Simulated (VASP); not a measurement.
# A slab model of 2 units of SrZrO3 (001), ZrO2 faces on Au(100), part 4 of 5

How does 2 units of SrZrO3 (001), ZrO2 faces on Au(100) behave as a surface?

VASP 6.6.1; PBE; plane waves and PAW (Au, Zr_sv, O, Sr_sv).

So far. Step 3 (Going on with the relaxation): The run ended after 2 ionic steps, 0.000 eV below its first step, once the forces on the free atoms met EDIFFG = -0.03.

## Step 4: Potential and states of the slab (continued)

Valence density in the ca plane at fractional y = 0.000, with atoms of Au and Zr and O within 0.2 Å of it. It is the smooth field of the valence electrons, not physical close to the nuclei.

Ten even steps from '0' (0.0 e/Å³) to '9' (7.3 e/Å³), each cell a mean:
```
00000145420000001244310015740000000157300000
00000022210000000122100001210000000012100000
00000000000000000000000000100000000001000000
12210000000122200000000013310012100123200012
35420000000245310000000036631147510256410267
35531000000246420000000147741159611367510389
23320000000134210000000024420024310145310134
11100000000011100000000001100000000011100000
00000011100000000011100001100000000011000000
00000134310000000233200003420000000134200000
00000246420000001355310016951000000279410000
```
Columns run along c (16.0 Å, from fractional 0.24 to 0.70 of the cell), rows up along a (4.1 Å). Atoms in or near the plane, at fractional coordinates: Au at (0.25, 0.50), Au at (0.31, 0.00), Au at (0.37, 0.50), Au at (0.43, 0.00), Zr at (0.51, 0.50), Zr at (0.63, 0.50), O at (0.51, 0.00), O at (0.56, 0.50), O at (0.63, 0.00), O at (0.69, 0.50).

The map of layer states is cut here 0.5 eV above the Fermi level, so it leaves out the states above that.

The vacuum level lies 3.73 eV above the Fermi level at the upper face; the two faces differ by 1.34 eV, the step that the slab's dipole of -0.124 e·Å makes.

VASP counts the dipole in electrons times Å, so a positive number points the physical dipole along −c.

The program found no field-free point at its default tolerance, and its printed vacuum level lies off the flat part of the planar average, by -0.02 eV at the upper face; the levels here are read from the flat part.

On this mesh the fine structure of the density of states is sampling noise, and high empty states may be cut by the number of bands.

## Step 5: The slab in a field, field -0.1

A field across the slab, with the atoms held, gives the electronic response: the dipole changes linearly with the field, and the energy has a linear term from the slab's own dipole and a quadratic one from its polarisability.

File INCAR:

```
SYSTEM = Sr2Zr3Au8O8
PREC = Normal
ENCUT = 400
EDIFF = 1E-06
NELM = 120
ISMEAR = -1
SIGMA = 0.1
LREAL = Auto
ALGO = Fast
GGA = PE
NBANDS = 119
LASPH = .TRUE.
LORBIT = 11
LWAVE = .FALSE.
LCHARG = .FALSE.
KPAR = 4
IDIPOL = 3
LDIPOL = .TRUE.
DIPOL = 0.5 0.5 0.517
EFIELD = -0.1
LVHAR = .TRUE.
```

File POSCAR:

```
Sr2Zr3Au8O8
1.0
    4.1000000000      0.0000000000      0.0000000000
    0.0000000000      4.1000000000      0.0000000000
    0.0000000000      0.0000000000     34.4171054002
Au Zr O Sr
8 3 8 2
Direct
    0.0000000000      0.5000000000      0.2478354552
    0.5000000000      0.0000000000      0.2478816787
    0.0000000000      0.0000000000      0.3085663022
    0.5000000000      0.5000000000      0.3085663022
    0.0000000000      0.5000000000      0.3695865273
    0.5000000000      0.0000000000      0.3705666978
    0.0000000000      0.0000000000      0.4309404258
    0.5000000000      0.5000000000      0.4309404258
    0.5000000000      0.0000000000      0.5051447222
    0.5000000000      0.0000000000      0.6252044893
    0.5000000000      0.0000000000      0.7444167340
    0.0000000000      0.0000000000      0.5089197880
    0.5000000000      0.5000000000      0.5089197880
    0.5000000000      0.0000000000      0.5642283096
    0.0000000000      0.0000000000      0.6254935377
    0.5000000000      0.5000000000      0.6254935377
    0.5000000000      0.0000000000      0.6867765274
    0.0000000000      0.0000000000      0.7447510797
    0.5000000000      0.5000000000      0.7447510797
    0.0000000000      0.5000000000      0.5631943686
    0.0000000000      0.5000000000      0.6901814629
```

File KPOINTS:

```
Automatic mesh
0
Gamma
8 8 1
0 0 0
```

PAW data sets: Au, Zr_sv, O and Sr_sv (PBE family, release 64).

On the command line:

```sh
mpirun -np 4 vasp_std
```

What it wrote:

```text
[... set-up lines as in an earlier step ...]
 entering main loop
       N       E                     dE             d eps       ncg     rms          rms(c)
DAV:   1     0.150447158098E+04    0.15045E+04   -0.84285E+04  3746   0.121E+03
DAV:   2    -0.913585178642E+01   -0.15136E+04   -0.14407E+04  4113   0.342E+02
DAV:   3    -0.148754697081E+03   -0.13962E+03   -0.13755E+03  4420   0.973E+01
DAV:   4    -0.159016112950E+03   -0.10261E+02   -0.10216E+02  5892   0.218E+01
DAV:   5    -0.159809710632E+03   -0.79360E+00   -0.79328E+00  5508   0.397E+00    0.568E+01
RMM:   6    -0.134251898191E+03    0.25558E+02   -0.98710E+01  4039   0.234E+01    0.313E+01
RMM:   7    -0.153250823942E+03   -0.18999E+02   -0.27233E+01  4730   0.862E+00    0.338E+01
RMM:   8    -0.317571246683E+03   -0.16432E+03   -0.13738E+02  5432   0.165E+01    0.644E+01
RMM:   9    -0.232815848350E+03    0.84755E+02   -0.57145E+01  5274   0.102E+01    0.457E+01
RMM:  10    -0.212010142550E+03    0.20806E+02   -0.34115E+01  5288   0.803E+00    0.465E+01
RMM:  11    -0.197364277392E+03    0.14646E+02   -0.17241E+01  4982   0.593E+00    0.461E+01
RMM:  12    -0.191643860460E+03    0.57204E+01   -0.14532E+01  5085   0.535E+00    0.450E+01
RMM:  13    -0.151059537762E+03    0.40584E+02   -0.33544E+01  5856   0.894E+00    0.281E+01
RMM:  14    -0.140343069053E+03    0.10716E+02   -0.82303E+00  5069   0.578E+00    0.124E+01
RMM:  15    -0.143081666460E+03   -0.27386E+01   -0.32940E+00  4779   0.386E+00    0.137E+01
RMM:  16    -0.137593386130E+03    0.54883E+01   -0.15059E+00  4696   0.241E+00    0.968E+00
RMM:  17    -0.136780676505E+03    0.81271E+00   -0.56048E-01  4878   0.175E+00    0.816E+00
RMM:  18    -0.135749524396E+03    0.10312E+01   -0.92366E-01  5025   0.205E+00    0.607E+00
RMM:  19    -0.135566784086E+03    0.18274E+00   -0.15714E-01  5726   0.754E-01    0.564E+00
RMM:  20    -0.135799508594E+03   -0.23272E+00   -0.32321E-02  5555   0.430E-01    0.595E+00
RMM:  21    -0.134407961527E+03    0.13915E+01   -0.15862E+00  6519   0.268E+00    0.275E+00
RMM:  22    -0.134197482151E+03    0.21048E+00   -0.20973E-01  5884   0.809E-01    0.194E+00
RMM:  23    -0.134207794903E+03   -0.10313E-01   -0.22257E-02  6197   0.291E-01    0.196E+00
RMM:  24    -0.134220442966E+03   -0.12648E-01   -0.84792E-03  6466   0.160E-01    0.198E+00
RMM:  25    -0.134127862232E+03    0.92581E-01   -0.89669E-02  6295   0.619E-01    0.143E+00
RMM:  26    -0.134041469087E+03    0.86393E-01   -0.10803E-01  6478   0.649E-01    0.111E+00
RMM:  27    -0.133986304785E+03    0.55164E-01   -0.72684E-02  6503   0.502E-01    0.107E+00
RMM:  28    -0.133979254928E+03    0.70499E-02   -0.14350E-02  5907   0.239E-01    0.105E+00
RMM:  29    -0.133982246828E+03   -0.29919E-02   -0.17328E-02  5998   0.278E-01    0.980E-01
RMM:  30    -0.133978732234E+03    0.35146E-02   -0.90859E-03  5742   0.206E-01    0.750E-01
RMM:  31    -0.133974855054E+03    0.38772E-02   -0.13493E-02  5781   0.244E-01    0.488E-01
RMM:  32    -0.133974012355E+03    0.84270E-03   -0.13789E-03  5481   0.903E-02    0.409E-01
RMM:  33    -0.133974239910E+03   -0.22756E-03   -0.26789E-03  5713   0.121E-01    0.286E-01
RMM:  34    -0.133973218308E+03    0.10216E-02   -0.90151E-04  5776   0.657E-02    0.258E-01
RMM:  35    -0.133971980380E+03    0.12379E-02   -0.66561E-04  5738   0.522E-02    0.237E-01
RMM:  36    -0.133970980390E+03    0.99999E-03   -0.44438E-04  5728   0.441E-02    0.246E-01
RMM:  37    -0.133970025206E+03    0.95518E-03   -0.35019E-04  5526   0.409E-02    0.232E-01
RMM:  38    -0.133969154191E+03    0.87101E-03   -0.32531E-04  5672   0.341E-02    0.202E-01
RMM:  39    -0.133968961368E+03    0.19282E-03   -0.83464E-05  5924   0.176E-02    0.187E-01
RMM:  40    -0.133968965778E+03   -0.44097E-05   -0.24481E-05  5061   0.958E-03    0.187E-01
WARNING in EDDRMM: call to ZHEGV failed, returncode =   6  3     53
RMM:  41    -0.133968810663E+03    0.15512E-03   -0.22387E-05  5225   0.946E-03    0.177E-01
RMM:  42    -0.133967657002E+03    0.11537E-02   -0.37517E-04  6405   0.371E-02    0.104E-01
RMM:  43    -0.133966629685E+03    0.10273E-02   -0.57670E-04  6532   0.416E-02    0.546E-02
WARNING in EDDRMM: call to ZHEGV failed, returncode =   6  3     33
RMM:  44    -0.133966338180E+03    0.29151E-03   -0.14055E-04  5972   0.180E-02    0.522E-02
RMM:  45    -0.133966049436E+03    0.28874E-03   -0.96093E-05  5888   0.153E-02    0.492E-02
RMM:  46    -0.133965659790E+03    0.38965E-03   -0.17637E-04  6191   0.205E-02    0.512E-02
RMM:  47    -0.133965491746E+03    0.16804E-03   -0.78496E-05  5852   0.139E-02    0.461E-02
RMM:  48    -0.133965419657E+03    0.72089E-04   -0.35144E-05  5068   0.940E-03    0.458E-02
RMM:  49    -0.133965425713E+03   -0.60560E-05   -0.12747E-05  4106   0.645E-03    0.463E-02
RMM:  50    -0.133965366902E+03    0.58811E-04   -0.18028E-05  4873   0.694E-03    0.428E-02
RMM:  51    -0.133964987715E+03    0.37919E-03   -0.62381E-04  6341   0.353E-02    0.336E-02
WARNING in EDDRMM: call to ZHEGV failed, returncode =   6  3     65
RMM:  52    -0.133964983918E+03    0.37971E-05   -0.65071E-05  5571   0.134E-02    0.220E-02
RMM:  53    -0.133964984603E+03   -0.68522E-06   -0.29132E-05  5156   0.985E-03    0.157E-02
RMM:  54    -0.133964996334E+03   -0.11731E-04   -0.37855E-05  5635   0.110E-02    0.227E-02
RMM:  55    -0.133965000805E+03   -0.44711E-05   -0.15298E-05  4239   0.642E-03    0.208E-02
WARNING in EDDRMM: call to ZHEGV failed, returncode =   8  4     85
RMM:  56    -0.133965001376E+03   -0.57115E-06   -0.10409E-05  4209   0.594E-03    0.166E-02
WARNING in EDDRMM: call to ZHEGV failed, returncode =   8  4      9
RMM:  57    -0.133965001543E+03   -0.16678E-06   -0.43953E-06  3217   0.400E-03
   1 F= -.13396500E+03 E0= -.13392328E+03  d E =-.834523E-01
```

The job ended after 4.8 min (4 MPI ranks of Intel Xeon 6975P-C (Granite Rapids), shared host; peak memory 2.2 GiB).

Parts of OUTCAR (step 5):

```text
   NELECT =     192.0000    total number of electrons

 dipolmoment           0.000000      0.000000     -0.289432 electrons x Angstroem

 E-fermi :   1.6824

 k-point     1 :       0.0000    0.0000    0.0000
  band No.  band energies     occupation
    ...
     92       0.4301      1.99999
     93       0.5886      1.99996
     94       0.6513      1.99993
     95       0.6513      1.99993
     96       1.5418      1.60607
     97       3.0878      0.00000
     98       3.4826      0.00000
     99       3.4826      0.00000
    100       4.0243      0.00000
    101       4.2684      0.00000
    ...

  Total        0.7203324      0.7203324     -4.3858521      0.0000000      0.0000000      0.0000000
  in kB        1.9948098      1.9948098    -12.1456989      0.0000000      0.0000000      0.0000000
  external PRESSURE =      -2.7186931 kB  Pullay stress =       0.0000000 kB

 POSITION                                       TOTAL-FORCE (eV/Angst)
 -----------------------------------------------------------------------------------
      0.00000      2.05000      8.52978         0.000000      0.000000     -0.006849
      2.05000      0.00000      8.53137         0.000000      0.000000     -0.007494
      0.00000      0.00000     10.61996         0.000000      0.000000     -0.006436
      2.05000      2.05000     10.61996         0.000000      0.000000     -0.006436
      0.00000      2.05000     12.72010         0.000000      0.000000      0.005465
      2.05000      0.00000     12.75383         0.000000      0.000000      0.002411
      0.00000      0.00000     14.83172         0.000000      0.000000     -0.012669
      2.05000      2.05000     14.83172         0.000000      0.000000     -0.012669
      2.05000      0.00000     17.38562         0.000000      0.000000      0.081428
      2.05000      0.00000     21.51773         0.000000      0.000000      0.140225
      2.05000      0.00000     25.62067         0.000000      0.000000      0.107751
      0.00000      0.00000     17.51555         0.000000      0.000000     -0.017708
      2.05000      2.05000     17.51555         0.000000      0.000000     -0.017708
      2.05000      0.00000     19.41911         0.000000      0.000000     -0.105086
      0.00000      0.00000     21.52768         0.000000      0.000000     -0.046242
      2.05000      2.05000     21.52768         0.000000      0.000000     -0.046242
      2.05000      0.00000     23.63686         0.000000      0.000000     -0.121473
      0.00000      0.00000     25.63218         0.000000      0.000000     -0.029170
      2.05000      2.05000     25.63218         0.000000      0.000000     -0.029170
      0.00000      2.05000     19.38352         0.000000      0.000000      0.074701
      0.00000      2.05000     23.75405         0.000000      0.000000      0.053374
 -----------------------------------------------------------------------------------
    total drift:                               -0.000000      0.000000     -0.019800

  FREE ENERGIE OF THE ION-ELECTRON SYSTEM (eV)
  ---------------------------------------------------
  free  energy   TOTEN  =      -133.9650015433 eV

  energy  without entropy=     -133.8815492033  energy(sigma->0) =     -133.92327537

 vacuum level on the upper side and lower side of the slab         6.379         6.135

[... 9 parts as in an earlier step ...]

[... 8 further parts left out ...]
```

This step gave:

```
electronic cycles       : 57
free energy (TOTEN)     : -133.9650 eV
energy at zero smearing : -133.9233 eV
Fermi energy            : 1.682 eV
dipole moment           : 0, 0, -0.2894 e·Å
```

The planar average of the electrostatic potential oscillates, so the rows of the table below give means over windows of 2.15 Å about each position, cut where the curve ends. Its maxima inside the range that stand out by 2 % of the span (Å: eV): 5.8: 4.91, 9.5: -0.717, 11.7: -0.496, 13.8: -0.725, 16.2: 1.73, 18.5: -0.704, 20.4: 0.0287, 22.6: 0.562, 24.6: -1.20. Its minima: 8.5: -15.6, 10.7: -16.0, 12.7: -16.0, 14.9: -15.8, 17.5: -14.2, 19.4: -6.16, 21.5: -14.2, 23.7: -6.12, 25.6: -13.9.

Zero at the Fermi level. Table of planar average of the electrostatic potential by height; means over each step:

height (Å), planar average of the electrostatic potential (eV) and a bar from the least value:
```
     1.07        4.5 #############################
     3.22        4.7 ##############################
     5.37        4.9 ##############################
     7.52       -2.4 ##############
     9.67       -9.0 
    11.82       -8.9 
    13.97       -9.0 
    16.12       -3.8 ###########
    18.27       -6.3 ######
    20.42       -4.7 #########
    22.57       -4.5 ##########
    24.72       -6.1 ######
    26.87        0.4 ####################
    29.02        4.1 ############################
    31.17        4.4 #############################
    33.32        4.6 #############################
```

Force by atom:

```tsv
atom	x (eV/Å)	y (eV/Å)	z (eV/Å)	size
Au1	0.000	0.000	-0.007	0.007
Au2	0.000	0.000	-0.007	0.007
Au3	0.000	0.000	-0.006	0.006
Au4	0.000	0.000	-0.006	0.006
Au5	0.000	0.000	0.005	0.005
Au6	0.000	0.000	0.002	0.002
Au7	0.000	0.000	-0.013	0.013
Au8	0.000	0.000	-0.013	0.013
Zr9	0.000	0.000	0.081	0.081
Zr10	0.000	0.000	0.140	0.140
Zr11	0.000	0.000	0.108	0.108
O12	0.000	0.000	-0.018	0.018
O13	0.000	0.000	-0.018	0.018
O14	0.000	0.000	-0.105	0.105
O15	0.000	0.000	-0.046	0.046
O16	0.000	0.000	-0.046	0.046
O17	0.000	0.000	-0.121	0.121
O18	0.000	0.000	-0.029	0.029
O19	0.000	0.000	-0.029	0.029
Sr20	0.000	0.000	0.075	0.075
Sr21	0.000	0.000	0.053	0.053
```

Energy at zero smearing: -133.92328 eV.

(Part 4 of 5 ends here.)

[Lines on the potential files, build, host, timing and source positions are cut from VASP's logs without a mark.]

[Logs are printed without paths, hosts, clocks, repeated set-up lines and the standing remarks that a program may print on its own settings, such as how far it seeks lower states.]

[Hosts, paths, dates, database ids (printed as entryN), source tags and the programs' standing remarks are cut or masked in the printed files.]

[In band tables of VASP the shares of atoms and orbitals are scaled to a sum of 1 inside the atoms' spheres.]

[Runs that stopped without an error message from VASP are left out.]
